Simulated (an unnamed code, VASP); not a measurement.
# PtC: VASP beside the unnamed code, part 2 of 2

Aim: how closely do two programs agree when they are given the same cell, functional and k mesh? The cell is generated by rule, not measured, and may not be a known phase. The cell is taken from a series of runs on this material, whose earlier steps may have relaxed, scaled, displaced or heated it; both programs get it as it stands.

VASP 6.6.1 and the unnamed code.

So far. Step 2 (VASP: single point, LDA, pair 1): The run ends at a pressure of -0.72 GPa, with forces up to 0.37 eV/Å. Step 3 (unnamed code: single point, LDA, pair 1): The run ends at a pressure of -1.55 GPa, with forces up to 0.34 eV/Å.

The structure was built from a prototype and need not be the compound's stable phase.

### 4. Comparison

Known differences besides the potentials themselves: the data sets hold 132 valence electrons in the unnamed code (on its default PAW (the set named soft_2) files) and 84 in VASP; the cutoff is 420 eV in the unnamed code and 600 eV in VASP; VASP's log shows a relativistic correction to its local exchange, the unnamed code's none. Total energies have different zeros and are not compared.

Compared:

```
      quantity  unnamed  VASP  difference
pressure (GPa)   -1.55  -0.72       -0.84
```

Forces on 9 of the 12 atoms, those with the largest forces and the largest differences (eV/Å; atoms numbered as in POSCAR):

```
atom        unnamed x, y, z           VASP x, y, z
 Pt1    0.000, 0.217, 0.262    0.000, 0.212, 0.301
 Pt2  -0.188, -0.108, 0.262  -0.184, -0.106, 0.301
 Pt3   0.188, -0.108, 0.262   0.184, -0.106, 0.301
 Pt4   0.000, 0.000, -0.209   0.000, 0.000, -0.184
 Pt5   0.000, 0.000, -0.209   0.000, 0.000, -0.184
 Pt6   0.000, 0.000, -0.206   0.000, 0.000, -0.148
 C10   0.000, 0.000, -0.059   0.000, 0.000, -0.103
 C11   0.000, 0.000, -0.059   0.000, 0.000, -0.103
 C12   0.000, 0.000, -0.196   0.000, 0.000, -0.218
```

The forces differ by 22 meV/Å r.m.s., which is 17.7 % of the r.m.s. force of 0.125 eV/Å (both taken over all components).

### 5. Further runs

Further runs change the set-up of one program: the unnamed code's method, potentials or start, or VASP's data sets, cutoff or form of LDA. The table gives the unnamed code less VASP for each quantity, since a change that brings one quantity closer may part another.

```
                                   run  r.m.s. force difference (meV/Å)  pressure (GPa)
                              as above                               22           -0.84
VASP with the data sets Pt_sv_GW and C                              9.2          -0.095
```

### 6. VASP: single point, LDA, pair 2

A single point takes one fixed geometry, so differences don't come from the geometry; what else differs is listed under the comparison.

INCAR

```
SYSTEM = PtC
PREC = Accurate
ENCUT = 600
EDIFF = 1E-06
NELM = 120
ISMEAR = 1
SIGMA = 0.15
LREAL = .FALSE.
ALGO = Normal
GGA = PW92
NBANDS = 54
LASPH = .TRUE.
LORBIT = 11
LWAVE = .FALSE.
LCHARG = .FALSE.
ISIF = 2
GGA_COMPAT = .FALSE.
KPAR = 2
```

POSCAR

```
PtC
1.0
    4.7380418755      2.7355097523      0.0000000000
    0.0000000000      5.4710195045      0.0000000000
    0.0000000000      0.0000000000      5.7777226655
Pt C
6 6
Direct
    0.0000000358      0.3100593080      0.0073871745
    0.3566081787      0.6666674509      0.0073871745
    0.6433918929      0.0232755938      0.0073871745
    0.3333333691      0.0000007842      0.4877941866
    0.6666667025      0.3333341176      0.4877941866
    0.0000000358      0.6666674509      0.5465724397
    0.0000000358      0.3543677224      0.3676128255
    0.3122997642      0.6666674509      0.3676128255
    0.6877003073      0.9789671793      0.3676128255
    0.3333333691      0.0000007842      0.8399197513
    0.6666667025      0.3333341176      0.8399197513
    0.0000000358      0.6666674509      0.9229979691
```

KPOINTS

```
Automatic mesh
0
Gamma
9 9 6
0 0 0
```

The projector-augmented-wave data sets are Pt and C (LDA family, release 64).

Launch:

```bash
mpirun -np 2 vasp_std
```

Numbers of over 12 decimals in the logs are rounded to 6 here.

What it wrote:

```text
[banner, memory and clock lines left out]
running    2 mpi-ranks, on    1 nodes
[...]
[... a notice as in an earlier step ...]

 LDA part: xc-table for (Slater(with rela. corr.)+PW92), standard interpolation
 POSCAR, INCAR and KPOINTS ok, starting setup
[...]
entering main loop
       N       E                     dE             d eps       ncg     rms          rms(c)
DAV:   1     0.532233307397E+03    0.53223E+03   -0.46264E+04  6696   0.167E+03
DAV:   2    -0.702130367426E+02   -0.60245E+03   -0.57305E+03  7508   0.342E+02
DAV:   3    -0.106701004822E+03   -0.36488E+02   -0.35230E+02  7848   0.772E+01
DAV:   4    -0.107773937688E+03   -0.10729E+01   -0.10631E+01  7878   0.137E+01
[...]
DAV:  14    -0.941538617884E+02    0.25531E-05   -0.15034E-05  7600   0.264E-02    0.153E-02
DAV:  15    -0.941538600410E+02    0.17474E-05   -0.43002E-06  6304   0.112E-02    0.728E-03
DAV:  16    -0.941538596222E+02    0.41875E-06   -0.13401E-06  3740   0.516E-03
   1 F= -.94153860E+02 E0= -.94154518E+02  d E =0.197424E-02
```

Parts of OUTCAR (step 6):

```text
  Total       -1.7679155     -1.7679155     -2.4204801     -0.0000000      0.0000000      0.0000000
  in kB      -18.9124692    -18.9124692    -25.8933510     -0.0000000      0.0000000      0.0000000
  external PRESSURE =     -21.2394298 kB  Pullay stress =       0.0000000 kB

 POSITION                                       TOTAL-FORCE (eV/Angst)
 -----------------------------------------------------------------------------------
      0.00000      1.69634      0.04268        -0.000000      0.554883      0.555250
      1.68962      4.62286      0.04268        -0.480543     -0.277442      0.555250
      3.04842      1.88735      0.04268         0.480543     -0.277442      0.555250
      1.57935      0.91184      2.81834        -0.000000      0.000000     -0.339341
      3.15869      3.64735      2.81834        -0.000000      0.000000     -0.339341
      0.00000      3.64735      3.15794        -0.000000      0.000000     -0.535322
      0.00000      1.93875      2.12396        -0.000000     -0.140497      0.125855
      1.47969      4.50165      2.12396         0.121674      0.070249      0.125855
      3.25835      7.23716      2.12396        -0.121674      0.070249      0.125855
      1.57935      0.91184      4.85282        -0.000000      0.000000     -0.111868
      3.15869      3.64735      4.85282        -0.000000      0.000000     -0.111868
      0.00000      3.64735      5.33283        -0.000000      0.000000     -0.605576
 -----------------------------------------------------------------------------------
    total drift:                               -0.000154      0.000055      0.000766

  FREE ENERGIE OF THE ION-ELECTRON SYSTEM (eV)
  ---------------------------------------------------
  free  energy   TOTEN  =       -94.1538596222 eV

  energy  without entropy=      -94.1558338662  energy(sigma->0) =      -94.15451770

[... 2 parts as in an earlier step ...]

[... 1 further part left out ...]
[key lines of the parts left out:]
E-fermi :   8.9973
```

The run ends at a pressure of -2.12 GPa, with forces up to 0.78 eV/Å.

### 7. The unnamed code: single point, LDA, pair 2

The same cell, functional (in two slightly different forms), mesh and smearing now go to the unnamed code, which takes its cutoff from its data sets.

The cell is taken from a series of runs on this material, whose earlier steps may have relaxed, scaled, displaced or heated it; both programs get it as it stands.

input.yaml

```yaml
crystal:
  lattice:
    - [4.7380418755, 2.7355097523, 0.0]
    - [0.0, 5.4710195045, 0.0]
    - [0.0, 0.0, 5.7777226655]
  atoms:
    - { symbol: Pt, position: [-1.7066e-06, 0.3100591884, 0.0073870595] }
    - { symbol: Pt, position: [0.3566082446, 0.6666668406, 0.0073870595] }
    - { symbol: Pt, position: [0.6433917733, 1.023273971, 0.0073874046] }
    - { symbol: Pt, position: [0.3333333945, 1.0000000281, 0.4877940881] }
    - { symbol: Pt, position: [0.6666666386, 0.3333332721, 0.4877942851] }
    - { symbol: Pt, position: [0.9999999668, 0.6666666998, 0.5465724397] }
    - { symbol: C, position: [1.4577e-06, 0.3543663376, 0.3676128115] }
    - { symbol: C, position: [0.3122996365, 0.666666594, 0.3676128115] }
    - { symbol: C, position: [0.6877004318, 0.9789670684, 0.3676128534] }
    - { symbol: C, position: [0.333333121, 1.0000000941, 0.8399196121] }
    - { symbol: C, position: [0.6666665726, 0.3333335457, 0.8399198905] }
    - { symbol: C, position: [1.0000003064, 0.6666663603, 0.9229979691] }
kpoints:
  mp_grid: { grid: [9, 9, 6] }
hamiltonian:
  xc: lda
scf:
  occupations: { method: methfessel_paxton, width: 0.15 }
output:
  forces: true
  stress: true
  eigenvalues: true
```

Launch:

```bash
dft run input.yaml --threads 4 --pin off --max-ram 7168MiB --backend cpu --events-out ev --progress --plain --runs-dir out
```

What it wrote:

```text
[...]
Crystal: 12 atoms, lattice volume = 149.770 Å³
Basis set: ecut = 420 eV, 2893 PW (Γ)
Bands: 80, of which v1, the nominal top of the filled ones, is band 66 counted from 1 (65 counted from 0)
Symmetry: 6 space group operations
[...]
k-points: 62 of 486 (time reversal used)
[...]
k-point 0: bands = [... 62 lower, 15.1700, 16.8155, 16.8155, 16.9366, 17.3768, 17.6466, 17.7484, 17.7484, ... 10 higher]
  k-point 1: bands = [... 62 lower, 15.3831, 16.4922, 16.4922, 16.6855, 16.6952, 17.7308, 17.7308, 18.0412, ... 10 higher]
  k-point 2: bands = [... 62 lower, 15.8374, 15.8384, 16.2105, 16.2105, 16.3426, 17.3816, 17.3816, 18.1110, ... 10 higher]
  k-point 61: bands = [... 62 lower, 15.0012, 16.4167, 16.4167, 17.1665, 18.0516, 18.1399, 18.1399, 18.1438, ... 10 higher]
[key lines of the parts left out:]
SCF converged after 7 iterations
Free energy (F): -74916.365828 eV
Fermi energy:    16.911628 eV
P = ⅓ Tr σ = -2.9394 GPa (-29.394 kbar)
```

Wall time 8.5 s (4 threads of Intel Xeon Platinum 8488C (Sapphire Rapids), shared host); peak memory 0.9 GiB.

The run ends at a pressure of -2.94 GPa, with forces up to 0.77 eV/Å.

### 8. Side by side

What differs besides the data sets and the points named for the pairs above, as far as they apply: the data sets hold 132 valence electrons in the unnamed code (on its default PAW (the set named soft_2) files) and 84 in VASP. Total energies have different zeros and are not compared.

Compared:

```
      quantity  unnamed  VASP  difference
pressure (GPa)   -2.94  -2.12       -0.82
```

Forces on 9 of the 12 atoms, those with the largest forces and the largest differences (eV/Å; atoms numbered as in POSCAR):

```
atom        unnamed x, y, z           VASP x, y, z
 Pt1    0.000, 0.563, 0.519    0.000, 0.555, 0.555
 Pt2  -0.487, -0.281, 0.519  -0.481, -0.277, 0.555
 Pt3   0.487, -0.281, 0.519   0.481, -0.277, 0.555
 Pt4   0.000, 0.000, -0.358   0.000, 0.000, -0.339
 Pt5   0.000, 0.000, -0.358   0.000, 0.000, -0.339
 Pt6   0.000, 0.000, -0.601   0.000, 0.000, -0.535
 C10   0.000, 0.000, -0.069   0.000, 0.000, -0.112
 C11   0.000, 0.000, -0.069   0.000, 0.000, -0.112
 C12   0.000, 0.000, -0.597   0.000, 0.000, -0.606
```

The forces differ by 22 meV/Å r.m.s., which is 7.8 % of the r.m.s. force of 0.282 eV/Å (both taken over all components).

### 9. VASP: single point, LDA, pair 3

A single point takes one fixed geometry, so differences don't come from the geometry; what else differs is listed under the comparison.

INCAR is that of step 6.

POSCAR

```
PtC
1.0
    4.7380418755      2.7355097523      0.0000000000
    0.0000000000      5.4710195045      0.0000000000
    0.0000000000      0.0000000000      5.7777226655
Pt C
6 6
Direct
    0.0032831827      0.3215083632      0.0073871746
    0.3418738908      0.6699500184      0.0073871746
    0.6548415275      0.0085407265      0.0073871746
    0.3333328670      0.9999997027      0.4946687947
    0.6666662003      0.3333330360      0.5029615395
    0.9999995337      0.6666663694      0.5245307280
    0.9970320775      0.3440190739      0.3676128255
    0.3256142853      0.6636989132      0.3676128255
    0.6773522382      0.9922811210      0.3676128255
    0.3333328670      0.9999997027      0.8496364434
    0.6666662003      0.3333330360      0.8613575550
    0.9999995337      0.6666663694      0.8918438258
```

KPOINTS is that of step 6.

Launch:

```bash
mpirun -np 2 vasp_std
```

What it wrote:

```text
[... set-up lines as in an earlier step ...]
 entering main loop
       N       E                     dE             d eps       ncg     rms          rms(c)
DAV:   1     0.532737091891E+03    0.53274E+03   -0.46302E+04  9504   0.167E+03
DAV:   2    -0.706020074059E+02   -0.60334E+03   -0.57393E+03 10690   0.342E+02
DAV:   3    -0.106871239223E+03   -0.36269E+02   -0.35032E+02 11020   0.773E+01
DAV:   4    -0.107902160659E+03   -0.10309E+01   -0.10228E+01 11158   0.136E+01
[...]
DAV:  14    -0.942506200849E+02    0.43748E-05   -0.15863E-05 10624   0.275E-02    0.183E-02
DAV:  15    -0.942506181643E+02    0.19206E-05   -0.43492E-06  9310   0.870E-03    0.730E-03
DAV:  16    -0.942506177579E+02    0.40640E-06   -0.11995E-06  5374   0.523E-03
   1 F= -.94250618E+02 E0= -.94249424E+02  d E =-.358161E-02
```

OUTCAR, selected parts (step 9):

```text
  Total        0.4277330      0.4277330     -0.6906509     -0.0000000      0.0000000     -0.0000000
  in kB        4.5757203      4.5757203     -7.3883138     -0.0000002      0.0000000     -0.0000000
  external PRESSURE =       0.5877089 kB  Pullay stress =       0.0000000 kB

 POSITION                                       TOTAL-FORCE (eV/Angst)
 -----------------------------------------------------------------------------------
      0.01556      1.76796      0.04268         0.041648      0.053828      0.128650
      1.61981      4.60051      0.04268        -0.067440      0.009155      0.128650
      3.10267      1.83805      0.04268         0.025792     -0.062982      0.128650
      1.57935      6.38285      2.85806         0.000000     -0.000000     -0.115063
      3.15869      3.64734      2.90597         0.000000     -0.000000     -0.067759
      4.73804      6.38285      3.03059         0.000000     -0.000000     -0.002618
      4.72398      4.60953      2.12396         0.015808      0.009891     -0.016731
      1.54277      4.52183      2.12396        -0.016470      0.008745     -0.016731
      3.20932      7.28169      2.12396         0.000662     -0.018635     -0.016731
      1.57935      6.38285      4.90896         0.000000     -0.000000     -0.034080
      3.15869      3.64734      4.97669         0.000000     -0.000000     -0.059057
      4.73804      6.38285      5.15283         0.000000     -0.000000     -0.057180
 -----------------------------------------------------------------------------------
    total drift:                               -0.000000      0.000000      0.000891

  FREE ENERGIE OF THE ION-ELECTRON SYSTEM (eV)
  ---------------------------------------------------
  free  energy   TOTEN  =       -94.2506177579 eV

  energy  without entropy=      -94.2470361491  energy(sigma->0) =      -94.24942389

[... 1 part as in an earlier step ...]

[... 2 further parts left out ...]
[key lines of the parts left out:]
E-fermi :   9.0863
```

The run ends at a pressure of 0.06 GPa, with forces up to 0.15 eV/Å.

### 10. The unnamed code: single point, LDA, pair 3

The same cell, functional (in two slightly different forms), mesh and smearing now go to the unnamed code, which takes its cutoff from its data sets.

The cell is taken from a series of runs on this material, whose earlier steps may have relaxed, scaled, displaced or heated it; both programs get it as it stands.

input.yaml

```yaml
crystal:
  lattice:
    - [4.7380418755, 2.7355097523, 0.0]
    - [0.0, 5.4710195045, 0.0]
    - [0.0, 0.0, 5.7777226655]
  atoms:
    - { symbol: Pt, position: [0.0032829648, 0.3215088409, 0.0073870999] }
    - { symbol: Pt, position: [0.3418744104, 0.6699504542, 0.0073871486] }
    - { symbol: Pt, position: [0.6548420052, 1.0085404667, 0.0073872752] }
    - { symbol: Pt, position: [0.3333333605, 1.0000000056, 0.4946687947] }
    - { symbol: Pt, position: [0.6666666477, 0.3333333069, 0.5029615395] }
    - { symbol: Pt, position: [0.9999999918, 0.6666666875, 0.524530728] }
    - { symbol: C, position: [-0.0029668807, 0.3440192201, 0.3676128164] }
    - { symbol: C, position: [0.3256147154, 0.6636991164, 0.3676128223] }
    - { symbol: C, position: [0.6773527253, 0.9922818788, 0.3676128377] }
    - { symbol: C, position: [0.3333332122, 1.0000000777, 0.8496364434] }
    - { symbol: C, position: [0.6666666621, 0.333333398, 0.861357555] }
    - { symbol: C, position: [1.0000001257, 0.6666665243, 0.8918438258] }
kpoints:
  mp_grid: { grid: [9, 9, 6] }
hamiltonian:
  xc: lda
scf:
  occupations: { method: methfessel_paxton, width: 0.15 }
output:
  forces: true
  stress: true
  eigenvalues: true
```

Launch:

```bash
dft run input.yaml --threads 4 --pin off --max-ram 7168MiB --backend cpu --events-out ev --progress --plain --runs-dir out
```

What it wrote:

```text
[...]
Crystal: 12 atoms, lattice volume = 149.770 Å³
Basis set: ecut = 420 eV, 2893 PW (Γ)
Bands: 80, of which v1, the nominal top of the filled ones, is band 66 counted from 1 (65 counted from 0)
Symmetry: 3 space group operations
[...]
k-points: 88 of 486 (time reversal used)
[...]
k-point 0: bands = [... 62 lower, 15.1283, 17.0319, 17.0528, 17.0528, 17.2391, 17.7625, 17.8372, 17.8372, ... 10 higher]
  k-point 1: bands = [... 62 lower, 15.3644, 16.6567, 16.6609, 16.7032, 16.7131, 17.8220, 17.8342, 18.1404, ... 10 higher]
  k-point 2: bands = [... 62 lower, 15.8907, 15.9904, 16.1067, 16.1098, 16.2095, 17.3683, 17.3760, 18.4070, ... 10 higher]
  k-point 87: bands = [... 62 lower, 14.9233, 16.5929, 16.6797, 16.9809, 18.1441, 18.1660, 18.2150, 18.2947, ... 10 higher]
[key lines of the parts left out:]
SCF converged after 7 iterations
Free energy (F): -74916.473342 eV
Fermi energy:    16.998507 eV
P = ⅓ Tr σ = -0.7875 GPa (-7.875 kbar)
```

Run time: 12 s. Hardware: 4 threads of Intel Xeon Platinum 8488C (Sapphire Rapids), shared host; peak memory 1.1 GiB.

The run ends at a pressure of -0.79 GPa, with forces up to 0.14 eV/Å.

### 11. Side by side

What differs besides the data sets and the points named for the pairs above, as far as they apply: the data sets hold 132 valence electrons in the unnamed code (on its default PAW (the set named soft_2) files) and 84 in VASP. Total energies have different zeros and are not compared.

Compared:

```
      quantity  unnamed  VASP  difference
pressure (GPa)   -0.79  0.06       -0.85
```

Forces on 9 of the 12 atoms, those with the largest forces and the largest differences (eV/Å; atoms numbered as in POSCAR):

```
atom       unnamed x, y, z          VASP x, y, z
 Pt1   0.040, 0.057, 0.089   0.042, 0.054, 0.129
 Pt2  -0.069, 0.006, 0.089  -0.067, 0.009, 0.129
 Pt3  0.029, -0.063, 0.089  0.026, -0.063, 0.129
 Pt4  0.000, 0.000, -0.140  0.000, 0.000, -0.115
 Pt5  0.000, 0.000, -0.102  0.000, 0.000, -0.068
 Pt6  0.000, 0.000, -0.054  0.000, 0.000, -0.003
 C10   0.000, 0.000, 0.010  0.000, 0.000, -0.034
 C11  0.000, 0.000, -0.017  0.000, 0.000, -0.059
 C12  0.000, 0.000, -0.027  0.000, 0.000, -0.057
```

The forces differ by 23 meV/Å r.m.s., which is 44.8 % of the r.m.s. force of 0.050 eV/Å (both taken over all components).

### 12. What came out

| Item | Value |
| --- | --- |
| r.m.s. force difference (single point, LDA, pair 1) | 22 meV/Å |
| difference in pressure (single point, LDA, pair 1) | -0.84 GPa |
| r.m.s. force difference (single point, LDA, pair 2) | 7.8 % of the r.m.s. force |
| difference in pressure (single point, LDA, pair 2) | -0.82 GPa |
| r.m.s. force difference (single point, LDA, pair 3) | 23 meV/Å |
| difference in pressure (single point, LDA, pair 3) | -0.85 GPa |

What this shows: The r.m.s. force difference is 7.8 % of the r.m.s. force (single point, LDA, pair 2), beyond the 3 % picked in this series as the mark of a large difference. The data sets hold unlike numbers of valence electrons (132 in the unnamed code and 84 in VASP), so part of the differences may come from the potentials. Single point, LDA, pair 1, VASP with the data sets Pt_sv_GW and C: r.m.s. force difference goes from 22 to 9.2 meV/Å; the difference in pressure goes from -0.84 to -0.095 GPa. What causes the difference of the single point, LDA, pair 2 pair stays open here. What causes the difference of the single point, LDA, pair 3 pair stays open here. 2 further pairs of this series are not shown here. How closely two codes agree says nothing of how well the functional describes the real material.

[Lines on the potential files, build, host, timing and source positions are cut from VASP's logs without a mark.]

[Logs are printed without paths, hosts, clocks, repeated set-up lines and the standing remarks that a program may print on its own settings, such as how far it seeks lower states.]

[Hosts, paths, dates, database ids (printed as entryN), source tags and the programs' standing remarks are cut or masked in the printed files.]

[VASP runs that did not converge can be left out without a line of their own.]
